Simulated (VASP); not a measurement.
# HfO2 (111), 5 units in VASP, part 2 of 3

Wanted: how HfO2 (111), 5 units relaxes, and what it costs to take an electron out.

VASP 6.6.1; PBE; plane waves and PAW (O, Hf).

So far. Step 2 (Relaxing the slab): The run ended after 25 ionic steps, 0.093 eV below its first step, once the forces on the free atoms met EDIFFG = -0.03.

### 3. Potential and states of the slab

A static run writes the electrostatic potential without exchange and correlation (LVHAR), which is flat in the vacuum and gives the level to count from. The dipole correction cancels the field that unlike faces would set up across the vacuum.

The input, INCAR:

```
SYSTEM = HfO2
PREC = Normal
ENCUT = 400
EDIFF = 1E-06
NELM = 120
ISMEAR = 0
SIGMA = 0.05
LREAL = Auto
ALGO = Fast
GGA = PE
NBANDS = 74
LASPH = .TRUE.
LORBIT = 11
LWAVE = .FALSE.
LCHARG = .TRUE.
IDIPOL = 3
LDIPOL = .TRUE.
DIPOL = 0.5 0.5 0.5
LVHAR = .TRUE.
LVACPOTAV = .TRUE.
LELF = .TRUE.
NEDOS = 1500
```

The input, POSCAR:

```
HfO2
1.0
    3.5921024500      0.0000000000      0.0000000000
   -1.7960512200      3.1108519700      0.0000000000
    0.0000000000      0.0000000000     31.1982271537
O Hf
10 5
Direct
    0.6666666700      0.3333333300      0.2896525620
    0.0000000000      0.0000000000      0.3378219992
    0.3333333300      0.6666666700      0.3828773857
    0.6666666700      0.3333333300      0.4295227733
    0.0000000000      0.0000000000      0.4768465815
    0.3333333300      0.6666666700      0.5231534185
    0.6666666700      0.3333333300      0.5704772267
    0.0000000000      0.0000000000      0.6171226143
    0.3333333300      0.6666666700      0.6621780008
    0.6666666700      0.3333333300      0.7103474380
    0.3333333300      0.6666666700      0.3147237085
    0.0000000000      0.0000000000      0.4063213504
    0.6666666700      0.3333333300      0.5000000000
    0.3333333300      0.6666666700      0.5936786496
    0.0000000000      0.0000000000      0.6852762915
```

The input, KPOINTS:

```
Automatic mesh
0
Gamma
12 12 1
0 0 0
```

The projector-augmented-wave data sets are O and Hf (PBE family, release 64).

The run is started by

```
$ mpirun -np 4 vasp_std
```

What it wrote:

```text
[banner, memory and clock lines left out]
running    4 mpi-ranks, on    1 nodes
 distrk:  each k-point on    4 cores,    1 groups
 distr:  one band on    1 cores,    4 groups

 POSCAR found type information on POSCAR O Hf
 POSCAR found :  2 types and      15 ions
 LDA part: xc-table for (Slater+PW92), standard interpolation
|                                                                             |
|           W    W    AA    RRRRR   N    N  II  N    N   GGGG   !!!           |
|           W    W   A  A   R    R  NN   N  II  NN   N  G    G  !!!           |
|           W    W  A    A  R    R  N N  N  II  N N  N  G       !!!           |
|           W WW W  AAAAAA  RRRRR   N  N N  II  N  N N  G  GGG   !            |
|           WW  WW  A    A  R   R   N   NN  II  N   NN  G    G                |
|           W    W  A    A  R    R  N    N  II  N    N   GGGG   !!!           |
|                                                                             |
|     The number of bands has been changed from the values supplied in        |
|     The orbitals not found in the WAVECAR file will be initialized with     |
|     random numbers, which is usually adequate. For correlated               |
|     calculations, however, you should redo the groundstate calculation.     |
|     I found NBANDS = 74. Now, NBANDS = 76.                                  |
|                                                                             |

 POSCAR, INCAR and KPOINTS ok, starting setup
 FFT: planning ... GRIDC
 FFT: planning ... GRID_SOFT
 FFT: planning ... GRID
 WAVECAR not read
 entering main loop
       N       E                     dE             d eps       ncg     rms          rms(c)
DAV:   1     0.476611617289E+03    0.47661E+03   -0.31193E+04  2944   0.732E+02
DAV:   2    -0.128301708790E+03   -0.60491E+03   -0.57057E+03  3864   0.220E+02
DAV:   3    -0.179717695709E+03   -0.51416E+02   -0.50783E+02  3520   0.676E+01
DAV:   4    -0.180497524493E+03   -0.77983E+00   -0.77760E+00  3856   0.918E+00
DAV:   5    -0.180511628633E+03   -0.14104E-01   -0.14096E-01  3664   0.111E+00    0.511E+01
RMM:   6    -0.151801184497E+03    0.28710E+02   -0.68083E+01  3063   0.226E+01    0.232E+01
RMM:   7    -0.150913125850E+03    0.88806E+00   -0.31492E+00  3238   0.489E+00    0.114E+01
RMM:   8    -0.150557111923E+03    0.35601E+00   -0.10158E+00  3345   0.342E+00    0.133E+00
RMM:   9    -0.150535396575E+03    0.21715E-01   -0.93798E-02  3712   0.850E-01    0.608E-01
RMM:  10    -0.150537495939E+03   -0.20994E-02   -0.45681E-02  3690   0.554E-01    0.474E-01
RMM:  11    -0.150534874949E+03    0.26210E-02   -0.12771E-02  3690   0.322E-01    0.107E-01
RMM:  12    -0.150535184777E+03   -0.30983E-03   -0.30283E-03  3967   0.141E-01    0.152E-01
RMM:  13    -0.150535819085E+03   -0.63431E-03   -0.13822E-03  3729   0.903E-02    0.478E-02
RMM:  14    -0.150536065458E+03   -0.24637E-03   -0.38418E-04  4281   0.356E-02    0.360E-02
RMM:  15    -0.150536764923E+03   -0.69946E-03   -0.13100E-04  3790   0.277E-02    0.327E-02
RMM:  16    -0.150537054321E+03   -0.28940E-03   -0.38201E-05  3870   0.118E-02    0.134E-02
RMM:  17    -0.150537200937E+03   -0.14662E-03   -0.13560E-05  3815   0.668E-03    0.909E-03
RMM:  18    -0.150537297338E+03   -0.96401E-04   -0.44972E-06  3435   0.419E-03    0.683E-03
RMM:  19    -0.150537317242E+03   -0.19905E-04   -0.22679E-06  3162   0.324E-03    0.536E-03
RMM:  20    -0.150537323060E+03   -0.58173E-05   -0.82361E-07  2863   0.208E-03    0.526E-03
RMM:  21    -0.150537331228E+03   -0.81680E-05   -0.39467E-07  2860   0.126E-03    0.523E-03
RMM:  22    -0.150537333264E+03   -0.20365E-05   -0.11974E-07  2241   0.714E-04    0.503E-03
RMM:  23    -0.150537334205E+03   -0.94066E-06   -0.12866E-07  2492   0.983E-04
|                                                                             |
|           W    W    AA    RRRRR   N    N  II  N    N   GGGG   !!!           |
|           W    W   A  A   R    R  NN   N  II  NN   N  G    G  !!!           |
|           W    W  A    A  R    R  N N  N  II  N N  N  G       !!!           |
|           W WW W  AAAAAA  RRRRR   N  N N  II  N  N N  G  GGG   !            |
|           WW  WW  A    A  R   R   N   NN  II  N   NN  G    G                |
|           W    W  A    A  R    R  N    N  II  N    N   GGGG   !!!           |
|                                                                             |
|     Did not find any points to average over, which means that no vacuum     |
|     field-free region was found. Please increase the size of  your cell     |
|     in the dimension of the dipole correction to obtain accurate            |
|     workfunction values.                                                    |
|                                                                             |

   1 F= -.15053733E+03 E0= -.15053733E+03  d E =-.349101E-12
```

The job ended after 58 s (4 MPI ranks of Intel Xeon 6975P-C (Granite Rapids), shared host; peak memory 0.72 GiB).

OUTCAR, selected parts (step 3):

```text
 Found     19 irreducible k-points:

   k-points           NKPTS =     19   k-points in BZ     NKDIM =     19   number of bands    NBANDS=     76

   NELECT =      80.0000    total number of electrons

 E-fermi :  -1.3913

 k-point     1 :       0.0000    0.0000    0.0000
  band No.  band energies     occupation
    ...
     36      -2.3938      2.00000
     37      -2.0960      2.00000
     38      -2.0954      2.00000
     39      -2.0244      2.00000
     40      -2.0238      2.00000
     41       2.3608      0.00000
     42       2.3608      0.00000
     43       2.6828      0.00000
     44       2.6829      0.00000
     45       2.9562      0.00000
    ...

 k-point     2 :       0.0833    0.0000    0.0000
  band No.  band energies     occupation
    ...
     36      -2.3548      2.00000
     37      -2.1228      2.00000
     38      -2.1155      2.00000
     39      -2.0411      2.00000
     40      -2.0274      2.00000
     41       2.4283      0.00000
     42       2.4440      0.00000
     43       2.6942      0.00000
     44       2.7340      0.00000
     45       2.9005      0.00000
    ...

  Total      -14.7835360    -14.7835360     -6.2297394     -0.0000000      0.0000000      0.0000000
  in kB      -67.9408429    -67.9408427    -28.6300751     -0.0000001      0.0000000      0.0000000
  external PRESSURE =     -54.8372535 kB  Pullay stress =       0.0000000 kB

 POSITION                                       TOTAL-FORCE (eV/Angst)
 -----------------------------------------------------------------------------------
      1.79605      1.03695      9.03665         0.000000      0.000000     -0.020411
      0.00000      0.00000     10.53945        -0.000000      0.000000      0.019955
     -0.00000      2.07390     11.94510         0.000000      0.000000      0.008703
      1.79605      1.03695     13.40035        -0.000000      0.000000      0.024548
      0.00000      0.00000     14.87677         0.000000      0.000000     -0.022324
     -0.00000      2.07390     16.32146        -0.000000      0.000000      0.022324
      1.79605      1.03695     17.79788         0.000000      0.000000     -0.024548
      0.00000      0.00000     19.25313        -0.000000      0.000000     -0.008703
     -0.00000      2.07390     20.65878         0.000000     -0.000000     -0.019955
      1.79605      1.03695     22.16158        -0.000000      0.000000      0.020411
     -0.00000      2.07390      9.81882         0.000000      0.000000      0.018508
      0.00000      0.00000     12.67651         0.000000      0.000000      0.002557
      1.79605      1.03695     15.59911         0.000000      0.000000      0.000000
     -0.00000      2.07390     18.52172        -0.000000      0.000000     -0.002557
      0.00000      0.00000     21.37941        -0.000000      0.000000     -0.018508
 -----------------------------------------------------------------------------------
    total drift:                               -0.000024      0.000014      0.000007

  FREE ENERGIE OF THE ION-ELECTRON SYSTEM (eV)
  ---------------------------------------------------
  free  energy   TOTEN  =      -150.5373342049 eV

  energy  without entropy=     -150.5373342049  energy(sigma->0) =     -150.53733420

 vacuum level on the upper side and lower side of the slab         5.252         5.252

 total charge
# of ion       s       p       d       tot
------------------------------------------
    1        1.582   3.460   0.000   5.042
    2        1.588   3.565   0.000   5.153
    3        1.588   3.563   0.000   5.151
    4        1.587   3.558   0.000   5.144
    5        1.587   3.558   0.000   5.145
    6        1.587   3.558   0.000   5.145
    7        1.587   3.558   0.000   5.144
    8        1.588   3.563   0.000   5.151
    9        1.588   3.565   0.000   5.153
   10        1.582   3.460   0.000   5.042
   11        0.457   0.671   1.881   3.010
   12        0.472   0.751   1.974   3.196
   13        0.466   0.738   1.947   3.151
   14        0.472   0.751   1.974   3.196
   15        0.457   0.671   1.881   3.010
--------------------------------------------------
tot         18.187  38.990   9.657  66.835

[... 8 parts as in an earlier step ...]

[... 6 further parts left out ...]
```

Numbers from this step:

```yaml
electronic_cycles: 23
fermi_energy: -1.391 eV
vacuum_levels: 5.252, 5.252 eV
ionisation_potentials_of_the_upper_and_lower_face: 6.874, 6.874 eV
electron_affinities_of_the_upper_and_lower_face: 2.931, 2.931 eV
gap_on_the_k_mesh: 3.943 eV
least_direct_gap_on_the_k_mesh: 3.943 eV
```

The density of states has structure finer than the step of the table below, so its rows give means over 1 eV, whole bins alone (the curve runs from -12.0 to 11.8 eV). Peaks (eV: height): total -0.7: 18.5, 4.4: 19.8, 4.7: 22.2, 8.8: 19.5; O s -3.5: 0.178, 5.9: 0.392, 7.1: 1.04; O p -4.3: 8.93, -1.6: 10.7, -0.7: 12.7, -0.5: 10.2; Hf s -5.4: 0.786, -4.3: 1.08, -3.5: 1.17, -3.2: 0.672; Hf p -4.8: 0.886, -1.6: 0.934, -0.7: 0.868, 5.9: 0.843.

Means over bins of 0.094 eV. Density of states against energy, zero at the valence-band top; means over each step; values in states/eV/cell:

```tsv
energy (eV)	total	O s	O p	Hf s	Hf p	Hf d
-7	0	0	0	0	0	0
-6	1.30	0.00555	0.567	0.206	0.0271	0.180
-5	8.63	0.0285	4.18	0.386	0.414	2.01
-4	11.9	0.0737	6.24	0.604	0.601	2.26
-3	8.04	0.105	4.50	0.401	0.383	1.16
-2	11.1	0.0890	6.86	0.179	0.626	1.33
-1	14.3	0.0532	9.69	0.102	0.687	1.43
0	4.66	0.0111	3.31	0.00719	0.107	0.177
1	0	0	0	0	0	0
2	0	0	0	0	0	0
3	0	0	0	0	0	0
4	4.96	0.0143	0.439	0.159	0.0415	3.62
5	15.2	0.0510	1.25	0.201	0.168	11.8
6	3.84	0.104	0.385	0.0903	0.208	1.89
7	8.46	0.615	0.397	0.0888	0.224	5.17
8	10.6	0.381	1.27	0.0827	0.238	5.92
9	11.6	0.127	2.07	0.101	0.142	5.92
10	7.59	0.105	1.29	0.218	0.143	2.28
11	5.79	0.0777	0.686	0.193	0.201	0.712
```

The planar average of the electrostatic potential oscillates, so the rows of the table below give means over windows of 1.46 Å about each position, cut where the curve ends. Its maxima inside the range that stand out by 2 % of the span (Å: eV): 9.7: -5.89, 11.2: 2.02, 12.7: -6.56, 14.1: 2.28, 15.6: -6.48, 17.1: 2.28, 18.5: -6.56, 20.0: 2.02, 21.4: -5.89. Its minima: 9.3: -7.30, 10.3: -8.01, 12.2: -8.34, 13.2: -8.42, 15.1: -8.35, 16.1: -8.35, 18.0: -8.42, 19.0: -8.34, 20.9: -8.01, 21.9: -7.30.

Zero at the Fermi level. The planar average of the electrostatic potential by height; means over each step:

height (Å), planar average of the electrostatic potential (eV) and a bar from the least value:
```
     0.73       6.65 ##############################
     2.19       6.65 ##############################
     3.65       6.65 ##############################
     5.11       6.65 ##############################
     6.57       6.63 ##############################
     8.03       4.69 ##########################
     9.49      -6.16 ##
    10.95      -2.70 ##########
    12.41      -7.09 
    13.87      -2.36 ##########
    15.33      -7.05 
    16.79      -2.34 ##########
    18.25      -7.09 
    19.71      -2.65 ##########
    21.17      -6.65 #
    22.63       0.31 ################
    24.09       6.55 ##############################
    25.55       6.65 ##############################
    27.01       6.65 ##############################
    28.47       6.65 ##############################
    29.93       6.65 ##############################
```

Density of states in the PAW spheres, an atom over height of the layer and energy from the Fermi level.

Values in states/eV, 22 rows by 15 columns, each cell a mean:
```
0.00 0.00 0.00 0.00 0.00 0.00 0.00 0.00 0.00 0.00 0.00 0.00 0.00 0.00 0.00
0.01 0.00 0.01 0.01 0.00 0.00 0.01 0.00 0.01 0.00 0.00 0.01 0.01 0.00 0.01
1.42 0.16 0.79 0.26 0.03 0.16 0.14 0.02 0.14 0.16 0.03 0.26 0.79 0.16 1.42
1.61 0.43 1.13 0.59 0.18 0.52 0.65 0.11 0.65 0.52 0.18 0.59 1.13 0.43 1.61
1.44 0.53 1.01 0.64 0.40 0.78 1.20 0.35 1.20 0.78 0.40 0.64 1.01 0.53 1.44
0.96 0.51 0.54 0.84 0.50 1.21 1.20 0.63 1.20 1.21 0.50 0.84 0.54 0.51 0.96
1.02 0.53 0.27 0.90 0.41 1.22 0.62 0.44 0.62 1.22 0.41 0.90 0.27 0.53 1.02
0.54 0.43 0.39 0.79 0.33 0.54 0.64 0.32 0.64 0.54 0.33 0.79 0.39 0.43 0.54
0.56 0.50 0.49 0.70 0.29 0.39 0.54 0.34 0.54 0.39 0.29 0.70 0.49 0.50 0.56
0.25 0.31 0.43 0.28 0.22 0.36 0.35 0.27 0.35 0.36 0.22 0.28 0.43 0.31 0.25
0.35 0.59 0.87 0.37 0.47 0.72 0.54 0.44 0.54 0.72 0.47 0.37 0.87 0.59 0.35
0.30 0.67 0.89 0.51 0.49 0.61 0.57 0.56 0.57 0.61 0.49 0.51 0.89 0.67 0.30
0.25 0.76 0.99 0.82 0.75 0.60 0.75 0.81 0.75 0.60 0.75 0.82 0.99 0.76 0.25
0.11 0.51 0.67 0.90 0.90 0.59 0.71 0.81 0.71 0.59 0.90 0.90 0.67 0.51 0.11
0.06 0.40 0.46 0.95 1.13 0.83 0.77 1.04 0.77 0.83 1.13 0.95 0.46 0.40 0.06
0.02 0.14 0.15 0.36 0.46 0.36 0.25 0.37 0.25 0.36 0.46 0.36 0.15 0.14 0.02
0.01 0.08 0.08 0.17 0.21 0.16 0.11 0.16 0.11 0.16 0.21 0.17 0.08 0.08 0.01
0.00 0.03 0.03 0.07 0.12 0.10 0.11 0.16 0.11 0.10 0.12 0.07 0.03 0.03 0.00
0.00 0.00 0.00 0.01 0.01 0.01 0.01 0.02 0.01 0.01 0.01 0.01 0.00 0.00 0.00
0.00 0.00 0.00 0.00 0.00 0.00 0.00 0.00 0.00 0.00 0.00 0.00 0.00 0.00 0.00
0.00 0.00 0.00 0.00 0.00 0.00 0.00 0.00 0.00 0.00 0.00 0.00 0.00 0.00 0.00
0.00 0.00 0.00 0.00 0.00 0.00 0.00 0.00 0.00 0.00 0.00 0.00 0.00 0.00 0.00
```
Columns: height of the layer (Å) from 9 to 22.2 (not evenly spaced); rows upwards: energy from the Fermi level (eV) from -7.9 to 0.5.

Valence density in the ca plane at fractional y = 0.000, with atoms of O and Hf within 0.2 Å of it. It is the smooth field of the valence electrons, not physical close to the nuclei.

Ten steps, logarithmic in the rise over the least value, from '0' (0.0 e/Å³) to '9' (7.2 e/Å³), each cell a mean:
```
00000000000000000000013589853222223689852100
00000000000000000000112456532222222456532111
00000000000000000001222233222222222233322221
00000000000000000012333221122332332111233322
00000000000000000012333211123332332111233332
00000000000000000001232222222222222222223322
00000000000000000001112344422222222344432111
00000000000000000000012578743222223578642100
00000000000000000000013699863222234699852100
```
Columns run along c (16.0 Å, from fractional 0.05 to 0.56 of the cell), rows up along a (3.6 Å). Atoms in or near the plane, at fractional coordinates: O at (0.34, 0.00), O at (0.48, 0.00), Hf at (0.41, 0.00).

ELF in the ca plane at fractional y = 0.000, with atoms of O and Hf within 0.2 Å of it. It is the smooth field of the valence electrons, not physical close to the nuclei.

Ten even steps from '0' (0.00 × 1e-1) to '9' (8.14 × 1e-1), each cell a mean:
```
00000000000000000011004998995000015997984000
00000000000000000232211599851000001589951000
00000000000000000012231134311210121135311210
00000000000000000168874100014421353100024521
00000000000000003246775200025521355200026631
00000000000000000024652111112321232111112321
00000000000000000232211368631100011368621110
00000000000000000000002899983000003899972000
00000000000000000000005985896100016985895100
```
Columns run along c (16.0 Å, from fractional 0.05 to 0.56 of the cell), rows up along a (3.6 Å). Atoms in or near the plane, at fractional coordinates: O at (0.34, 0.00), O at (0.48, 0.00), Hf at (0.41, 0.00).

Electrostatic potential energy in the ca plane at fractional y = 0.000, with atoms of O and Hf within 0.2 Å of it. With pseudopotentials it is smooth inside the atoms' cores, unlike the true potential.

Values in eV, 5 rows by 16 columns, each cell a mean:
```
  5   5   5   5   5   5   5   3  -5 -17 -12 -25  -7 -20  -1   2
  5   5   5   5   5   5   5   1  -4   0  -2  -7   0  -2  -5   1
  5   5   5   5   5   5   5   0  -9  -2   2   1   2  -4  -8   0
  5   5   5   5   5   5   5   2  -3  -1  -4 -12  -2  -2  -3   1
  5   5   5   5   5   5   5   3  -8 -24 -14 -28  -9 -28  -3   2
```
Columns run along c (16.0 Å, from fractional 0.05 to 0.56 of the cell; values clipped at the 3rd and 97th percentile), rows up along a (3.6 Å). Atoms in or near the plane, at fractional coordinates: O at (0.34, 0.00), O at (0.48, 0.00), Hf at (0.41, 0.00).

The map of layer states is cut here 0.5 eV above the Fermi level, so it leaves out the states above that.

The vacuum level lies 6.87 eV above the highest filled level at the upper face; both faces agree, as the slab has next to no dipole.

The program found no field-free point at its default tolerance, but its printed level agrees with the flat part of the planar average.

(Part 2 of 3 ends here.)

[Lines on the potential files, build, host, timing and source positions are cut from VASP's logs without a mark.]

[Logs are printed without paths, hosts, clocks, repeated set-up lines and the standing remarks that a program may print on its own settings, such as how far it seeks lower states.]

[Hosts, paths, dates, database ids (printed as entryN), source tags and the programs' standing remarks are cut or masked in the printed files.]

[Runs that stopped without an error message from VASP are left out.]

[In band tables of VASP the shares of atoms and orbitals are scaled to a sum of 1 inside the atoms' spheres.]
